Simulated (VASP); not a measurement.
VASP runs on Mn3Sn (space group P6_3/mmc) share one base input (PBEsol GGA, plane waves, VASP's PBE PAW potentials (set 64)) and change the settings named in each case.

File KPOINTS:
```
Automatic
0
Gamma
  3 3 4
0 0 0
```

**INCAR**
```
! general
SYSTEM  = Mn3Sn
PREC    = Accurate
ENCUT   = 300   ! plane-wave cut-off (eV)
LREAL   = .FALSE.
LASPH   = .TRUE.   ! aspherical one-centre terms

! electronic loop
EDIFF   = 1E-6   ! SCF stop (eV)
NELM    = 100
ALGO    = Normal   ! blocked Davidson
LMAXMIX = 4

! smearing
ISMEAR  = 1   ! Methfessel-Paxton
SIGMA   = 0.2

! functional
GGA     = PS

! spin
ISPIN   = 2   ! spin-polarised

! ions
ISIF    = 2   ! forces and stress, cell fixed

! output
LWAVE   = .FALSE.
LCHARG  = .FALSE.
LORBIT  = 11   ! lm-projected
```

**POSCAR**
```
Mn3Sn
1
    5.5754150000     0.0000000000     0.0000000000
   -2.7877080000     4.8284510000     0.0000000000
    0.0000000000     0.0000000000     4.4900130000
Mn Sn
6 2
Direct
  0.8380700000   0.6761400000   0.7500000000
  0.1619300000   0.3238600000   0.2500000000
  0.1619300000   0.8380700000   0.2500000000
  0.8380700000   0.1619300000   0.7500000000
  0.3238600000   0.1619300000   0.7500000000
  0.6761400000   0.8380700000   0.2500000000
  0.6666670000   0.3333330000   0.2500000000
  0.3333330000   0.6666670000   0.7500000000
```

POTCAR, in this order: Mn_pv Sn_d (PBE.64 set). Program: vasp_std. The INCAR's line for the spin-polarised start is left out here.

```tsv
change	E(σ→0) (eV/atom)	pressure (GPa)	largest force (eV/Å)	−TS (eV)
base run	-8.0957	-7.68	0.135	0.0052
EDIFF = 1E-09, ENCUT = 420, KPOINTS 5×5×6 Γ-centred mesh	-8.0922	-7.13	0.117	0.0139
EDIFF = 1E-04, ENCUT = 240, ISPIN removed, the spin start removed, SIGMA = 0.5, KPOINTS 2×2×2 Γ-centred mesh	-7.6613	-53.56	0.605	-0.5050
ISPIN removed, the spin start removed, SIGMA = 0.272, KPOINTS 4×4×4 Γ-centred mesh	-7.7786	…	…	…
ENCUT = 180, ISPIN removed, the spin start removed, KPOINTS 3×3×3 Γ-centred mesh	-5.5586	-324.09	1.272	-0.0689
```

Question: Complete the blanks.

Answer: 
- ISPIN removed, the spin start removed, SIGMA = 0.272, KPOINTS 4×4×4 Γ-centred mesh, pressure (GPa): -27.60
- ISPIN removed, the spin start removed, SIGMA = 0.272, KPOINTS 4×4×4 Γ-centred mesh, largest force (eV/Å): 0.653
- ISPIN removed, the spin start removed, SIGMA = 0.272, KPOINTS 4×4×4 Γ-centred mesh, −TS (eV): -0.0516

Energies of different potentials or functionals have different zeros.  The base run and the one with the 5×5×6 mesh start ferromagnetic, with 4 μB on each Mn; the other three are non-magnetic. Real Mn3Sn is a non-collinear antiferromagnet, an order not tried here. Unless said otherwise, spin-orbit coupling is left out, though it shifts the bands of the heavy elements here. At 300 eV the pressure can carry a Pulay error. The cutoff of 180 eV is far too low: that row's energy and its pressure of -324.09 GPa are mostly basis-set artefacts, and the row at 240 eV is also hit.

Left out are runs that ran out of time, are held back, or changed the cell or the kind of run, fixed moments of cells without a moment, rows past the twelfth, gaps on odd meshes, pressures of charged cells and columns that move by less than the noise.

The structure comes from a computed database's Mn3Sn entry; how it stands against other phases isn't given here. The cell was not relaxed at this level, forces remain on its atoms, its lattice was scaled by up to 2.5 %.
